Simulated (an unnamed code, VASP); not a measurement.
# MoSO (2H-MoOS, 1 layer) in two plane-wave programs, part 2 of 2

Wanted: the spread between two codes on one cell, functional and k mesh. Of the first pair: The structure shown is the start of the unnamed-code relaxation below; VASP solves that cell, so the two are compared at the walk's first step.

VASP 6.6.1 and the unnamed code.

So far: The structure; the unnamed code: relaxation, PBE.

**3. VASP: single point, PBE, start cell, pair 1**

Level of this step: PBE, no spin polarisation; plane waves and PAW (S, Mo_sv, O) (VASP).

The same cell, functional, mesh and smearing now go to VASP, with its own data sets.

Lines of VASP's logs that name or quote its potential files are left out.

Input file INCAR:

```
SYSTEM = MoSO
PREC = Accurate
ENCUT = 520
EDIFF = 1E-06
NELM = 120
ISMEAR = -1
SIGMA = 0.05
LREAL = .FALSE.
ALGO = Normal
GGA = PE
NBANDS = 19
LASPH = .TRUE.
LORBIT = 11
LWAVE = .FALSE.
LCHARG = .FALSE.
ISIF = 2
LDIPOL = .TRUE.
IDIPOL = 3
DIPOL = 0.5 0.5 0.506
LVHAR = .TRUE.
GGA_COMPAT = .FALSE.
EFERMI = MIDGAP
NELMDL = -8
```

Input file POSCAR:

```
MoSO
1.0
    3.0038520000      0.0000000000      0.0000000000
   -1.5019260000      2.6014120000      0.0000000000
    0.0000000000      0.0000000000     17.8618160000
S Mo O
1 1 1
Direct
    0.3333333974      0.6666667948      0.4198901164
    0.0000000000      0.0000000000      0.5172503177
    0.3333333974      0.6666667948      0.5801098836
```

Input file KPOINTS:

```
Automatic mesh
0
Gamma
12 12 1
0 0 0
```

The projector-augmented-wave data sets are S, Mo_sv and O (PBE family, release 64).

On the command line:

```sh
$ mpirun -np 1 vasp_std
```

Numbers of over 12 decimals in the logs are rounded to 6 here.

Output:

```text
[banner, memory and clock lines left out]
running    1 mpi-ranks, on    1 nodes
 distrk:  each k-point on    1 cores,    1 groups
 distr:  one band on    1 cores,    1 groups

 POSCAR found type information on POSCAR S MoO
 POSCAR found :  3 types and       3 ions
 LDA part: xc-table for (Slater+PW92), standard interpolation
 POSCAR, INCAR and KPOINTS ok, starting setup
 FFT: planning ... GRIDC
 FFT: planning ... GRID_SOFT
 FFT: planning ... GRID
 WAVECAR not read
 entering main loop
       N       E                     dE             d eps       ncg     rms          rms(c)
DAV:   1     0.194727106288E+03    0.19473E+03   -0.14326E+04   890   0.114E+03
DAV:   2    -0.139665318114E+02   -0.20869E+03   -0.20417E+03   963   0.284E+02
DAV:   3    -0.270450355858E+02   -0.13079E+02   -0.12886E+02   931   0.688E+01
DAV:   4    -0.272364357513E+02   -0.19140E+00   -0.18998E+00   932   0.832E+00
DAV:   5    -0.272395669232E+02   -0.31312E-02   -0.31304E-02   919   0.100E+00
DAV:   6    -0.272396747539E+02   -0.10783E-03   -0.10783E-03   970   0.155E-01
DAV:   7    -0.272396781205E+02   -0.33666E-05   -0.33667E-05   916   0.252E-02
DAV:   8    -0.272396782984E+02   -0.17787E-06   -0.17762E-06   896   0.506E-03    0.277E+01
DAV:   9    -0.246612717586E+02    0.25784E+01   -0.25739E+01   806   0.362E+01    0.905E+00
DAV:  10    -0.242323099684E+02    0.42896E+00   -0.11778E+01   812   0.219E+01    0.814E+00
DAV:  11    -0.238749729914E+02    0.35734E+00   -0.27489E+00   784   0.985E+00    0.188E+00
DAV:  12    -0.238443409804E+02    0.30632E-01   -0.26938E-01   875   0.326E+00    0.753E-01
DAV:  13    -0.238427403313E+02    0.16006E-02   -0.28100E-02   859   0.119E+00    0.541E-01
DAV:  14    -0.238409792731E+02    0.17611E-02   -0.12007E-02   897   0.723E-01    0.119E-01
[...]
DAV:  20    -0.238407312267E+02   -0.17265E-04   -0.59160E-06   926   0.174E-02    0.893E-03
DAV:  21    -0.238407485229E+02   -0.17296E-04   -0.10336E-05   896   0.188E-02    0.419E-03
DAV:  22    -0.238407730182E+02   -0.24495E-04   -0.16376E-06   726   0.735E-03    0.275E-03
DAV:  23    -0.238407931161E+02   -0.20098E-04   -0.86269E-07   698   0.355E-03    0.237E-03
DAV:  24    -0.238408011702E+02   -0.80541E-05   -0.37446E-07   731   0.258E-03    0.126E-03
DAV:  25    -0.238408060966E+02   -0.49264E-05   -0.27050E-07   686   0.197E-03    0.580E-04
DAV:  26    -0.238408074904E+02   -0.13938E-05   -0.50128E-08   589   0.877E-04    0.648E-04
DAV:  27    -0.238408082172E+02   -0.72680E-06   -0.24265E-08   535   0.578E-04
   1 F= -.23840808E+02 E0= -.23840807E+02  d E =-.180398E-05
```

From OUTCAR (step 3):

```text
ion  position               nearest neighbor table
   1  0.333  0.667  0.420-   2 2.46   2 2.46   2 2.46
   2  0.000  0.000  0.517-   3 2.07   3 2.07   3 2.07   1 2.46   1 2.46   1 2.46
   3  0.333  0.667  0.580-   2 2.07   2 2.07   2 2.07

  LATTYP: Found a hexagonal cell.
 ALAT       =     3.0038520000
 C/A-ratio  =     5.9463036128

 Subroutine GETGRP returns: Found  6 space group operations
 (whereof  6 operations were pure point group operations)

The static configuration has the point symmetry C_3v.

 Found     19 irreducible k-points:

   k-points           NKPTS =     19   k-points in BZ     NKDIM =     19   number of bands    NBANDS=     19

   dimension x,y,z NGX =    24 NGY =   24 NGZ =  140
   dimension x,y,z NGXF=    48 NGYF=   48 NGZF=  280

   ENCUT  =  520.0 eV  38.22 Ry    6.18 a.u.   5.59  5.59 33.21*2*pi/ulx,y,z

   NELECT =      26.0000    total number of electrons

 k-points in reciprocal lattice and weights: Automatic mesh
   0.00000000  0.00000000  0.00000000       0.007
   0.08333333 -0.00000000  0.00000000       0.042
   0.16666667  0.00000000  0.00000000       0.042
   0.25000000 -0.00000000  0.00000000       0.042
   0.33333333  0.00000000  0.00000000       0.042
   0.41666667  0.00000000  0.00000000       0.042
   0.50000000 -0.00000000  0.00000000       0.021
   0.08333333  0.08333333  0.00000000       0.042
   0.16666667  0.08333333  0.00000000       0.083
[...]
0.33333333  0.25000000  0.00000000       0.083
   0.33333333  0.33333333  0.00000000       0.014

 dipolmoment           0.000000      0.000000      0.074014 electrons x Angstroem

 average (electrostatic) potential at core
       1 -93.8055       2 -84.3073       3 -77.6786

 E-fermi :  -1.0841

 k-point     1 :       0.0000    0.0000    0.0000
  band No.  band energies     occupation
    ...
      9      -6.6821      2.00000
     10      -5.1653      2.00000
     11      -3.3762      2.00000
     12      -3.3762      2.00000
     13      -1.5624      1.99986
     14       0.6160      0.00000
     15       0.6160      0.00000
     16       0.7361      0.00000
     17       0.7361      0.00000
     18       2.5866      0.00000
    ...

 k-point     2 :       0.0833   -0.0000    0.0000
  band No.  band energies     occupation
    ...
      9      -6.6248      2.00000
     10      -5.1114      2.00000
     11      -3.6139      2.00000
     12      -3.4688      2.00000
     13      -1.6802      1.99999
     14       0.3669      0.00000
     15       0.5366      0.00000
     16       0.6789      0.00000
     17       0.9012      0.00000
     18       2.7884      0.00000
    ...

 k-point     3 :       0.1667    0.0000    0.0000
  band No.  band energies     occupation
    ...
      9      -6.4992      2.00000
     10      -5.1427      2.00000
     11      -4.1592      2.00000
     12      -3.6371      2.00000
     13      -2.0928      2.00000
     14      -0.0809      0.00000
     15       0.3618      0.00000
     16       0.8026      0.00000
     17       1.2869      0.00000
     18       3.2670      0.00000
    ...

  Total       -0.6941414     -0.6941414     -2.8386665      0.0000000      0.0000000      0.0000000
  in kB       -7.9679256     -7.9679247    -32.5845454      0.0000000      0.0000000      0.0000000
  external PRESSURE =     -16.1734652 kB  Pullay stress =       0.0000000 kB

  energy-cutoff  :      520.00
  volume of cell :      139.58
      direct lattice vectors                 reciprocal lattice vectors
     3.003852000  0.000000000  0.000000000     0.332905882  0.192203311  0.000000000
    -1.501926000  2.601412000  0.000000000     0.000000000  0.384406622  0.000000000
     0.000000000  0.000000000 17.861816000     0.000000000  0.000000000  0.055985349

 POSITION                                       TOTAL-FORCE (eV/Angst)
 -----------------------------------------------------------------------------------
     -0.00000      1.73427      7.50000        -0.000000     -0.000000      1.804426
      0.00000      0.00000      9.23903        -0.000000     -0.000000     -2.101433
     -0.00000      1.73427     10.36182         0.000000      0.000000      0.297007
 -----------------------------------------------------------------------------------
    total drift:                                0.000000     -0.000544     -0.000160

  FREE ENERGIE OF THE ION-ELECTRON SYSTEM (eV)
  ---------------------------------------------------
  free  energy   TOTEN  =       -23.8408082172 eV

  energy  without entropy=      -23.8408064133  energy(sigma->0) =      -23.84080732

 vacuum level on the upper side and lower side of the slab         4.923         3.210

 total charge
# of ion       s       p       d       tot
------------------------------------------
    1        1.373   2.304   0.000   3.676
    2        2.281   6.228   3.817  12.325
    3        1.578   3.392   0.000   4.970
--------------------------------------------------
tot          5.232  11.923   3.817  20.972

[... 3 further parts left out ...]
```

This run has no spin polarisation, so a moment on Mo, if there is one, isn't seen.

**4. Side by side**

Known differences besides the potentials themselves: the cutoff is 420 eV in the unnamed code and 520 eV in VASP. Total energies have different zeros and are not compared.

Forces (eV/Å; atoms numbered as in POSCAR):

| atom | unnamed code x, y, z | VASP x, y, z |
| --- | --- | --- |
| S1 | 0.000, 0.000, 1.800 | 0.000, 0.000, 1.804 |
| Mo2 | 0.000, 0.000, -2.048 | 0.000, 0.000, -2.101 |
| O3 | 0.000, 0.000, 0.249 | 0.000, 0.000, 0.297 |

The forces differ by 24 meV/Å r.m.s., which is 2.6 % of the r.m.s. force of 0.929 eV/Å (both taken over all components). Where the cell holds vacuum, a pressure given here is an average over it and none of the material.

**5. The unnamed code: relaxation, PBE**

This run makes the geometry at which the two programs are then compared.

The structure compared here is the end of the unnamed-code relaxation.

This is the run of step 2 again, met here at its other cell.

**6. VASP: single point, PBE, cell relaxed in part, pair 2**

The same cell, functional, mesh and smearing now go to VASP, with its own data sets.

Edit INCAR of step 3 so:

```diff
@@ -2,3 +2,3 @@
 PREC = Accurate
-ENCUT = 520
+ENCUT = 600
 EDIFF = 1E-06
```

Input file POSCAR:

```
MoSO
1.0
    3.0001116087      0.0000000000      0.0000000000
   -1.5000558044      2.5981728674      0.0000000000
    0.0000000000      0.0000000000     17.8618158924
S Mo O
1 1 1
Direct
    0.3333333333      0.6666666667      0.4235262331
    0.0000000000      0.0000000000      0.5147103558
    0.3333333333      0.6666666667      0.5790137596
```

KPOINTS is that of step 3.

On the command line:

```sh
$ mpirun -np 1 vasp_std
```

Output:

```text
[... set-up lines as in an earlier step ...]
 entering main loop
       N       E                     dE             d eps       ncg     rms          rms(c)
DAV:   1     0.215757250326E+03    0.21576E+03   -0.15134E+04   882   0.127E+03
DAV:   2    -0.121529272907E+02   -0.22791E+03   -0.22366E+03   946   0.301E+02
DAV:   3    -0.271112870124E+02   -0.14958E+02   -0.14839E+02   960   0.740E+01
DAV:   4    -0.272969976077E+02   -0.18571E+00   -0.18524E+00   966   0.869E+00
[...]
DAV:  26    -0.239538878751E+02   -0.25892E-05   -0.10314E-07   665   0.107E-03    0.188E-04
DAV:  27    -0.239538890771E+02   -0.12020E-05   -0.44225E-08   584   0.693E-04    0.163E-04
DAV:  28    -0.239538893224E+02   -0.24536E-06   -0.10727E-08   525   0.410E-04
   1 F= -.23953889E+02 E0= -.23953889E+02  d E =-.608492E-06
```

From OUTCAR (step 6):

```text
  Total        0.0367705      0.0367705     -0.0166790     -0.0000000      0.0000000      0.0000000
  in kB        0.4231352      0.4231352     -0.1919324     -0.0000000      0.0000000      0.0000000
  external PRESSURE =       0.2181127 kB  Pullay stress =       0.0000000 kB

 POSITION                                       TOTAL-FORCE (eV/Angst)
 -----------------------------------------------------------------------------------
     -0.00000      1.73212      7.56495         0.000000      0.000000      0.011764
      0.00000      0.00000      9.19366        -0.000000      0.000000     -0.058355
     -0.00000      1.73212     10.34224         0.000000     -0.000000      0.046591
 -----------------------------------------------------------------------------------
    total drift:                                0.000000     -0.000000     -0.000719

  FREE ENERGIE OF THE ION-ELECTRON SYSTEM (eV)
  ---------------------------------------------------
  free  energy   TOTEN  =       -23.9538893224 eV

  energy  without entropy=      -23.9538887139  energy(sigma->0) =      -23.95388902

[... 1 part as in an earlier step ...]

[... 2 further parts left out ...]
[key lines of the parts left out:]
E-fermi :  -1.1718
```

**7. Comparison**

What differs besides the data sets and the points named for the pairs above, as far as they apply: the cutoff is 420 eV in the unnamed code and 600 eV in VASP; the unnamed code's pressure holds a Pulay correction, VASP's none. Total energies have different zeros and are not compared.

The two programs side by side:

| quantity | unnamed code | VASP | difference |
| --- | --- | --- | --- |
| pressure (GPa) | 0.00 | 0.02 | -0.02 |
| gap on the k mesh (eV) | 1.087 | 1.085 | +0.002 |

Forces (eV/Å; atoms numbered as in POSCAR):

| atom | unnamed code x, y, z | VASP x, y, z |
| --- | --- | --- |
| S1 | 0.000, 0.000, 0.000 | 0.000, 0.000, 0.012 |
| Mo2 | 0.000, 0.000, -0.002 | 0.000, 0.000, -0.058 |
| O3 | 0.000, 0.000, 0.001 | 0.000, 0.000, 0.047 |

The forces differ by 25 meV/Å r.m.s., where the r.m.s. force is 0.001 eV/Å in the unnamed code and 0.025 eV/Å in VASP: the atoms lie near their places of rest in the unnamed code, so a percentage would say little (all taken over all components). A gap on the mesh is an upper bound, since the band edges may lie between its points. Where the cell holds vacuum, a pressure given here is an average over it and none of the material.

**8. Outcome**

```yaml
r_m_s_force_difference_single_point_pbe_start_cell_pair_1: 2.6 % of the r.m.s. force
r_m_s_force_difference_single_point_pbe_cell_relaxed_in_part_pair_2: 25 meV/Å
```

What this shows: The r.m.s. force difference is 25 meV/Å (single point, PBE, cell relaxed in part, pair 2), beyond the 12 meV/Å picked in this series as the mark of a large difference. What causes the difference of the single point, PBE, cell relaxed in part, pair 2 pair stays open here. Such differences can come from data sets, numerical settings and the points named under the comparisons, not from the functional's error against experiment.

[Lines on the potential files, build, host, timing and source positions are cut from VASP's logs without a mark.]

[Logs are printed without paths, hosts, clocks, repeated set-up lines and the standing remarks that a program may print on its own settings, such as how far it seeks lower states.]

[Hosts, paths, dates, database ids (printed as entryN), source tags and the programs' standing remarks are cut or masked in the printed files.]

[VASP runs that did not converge can be left out without a line of their own.]
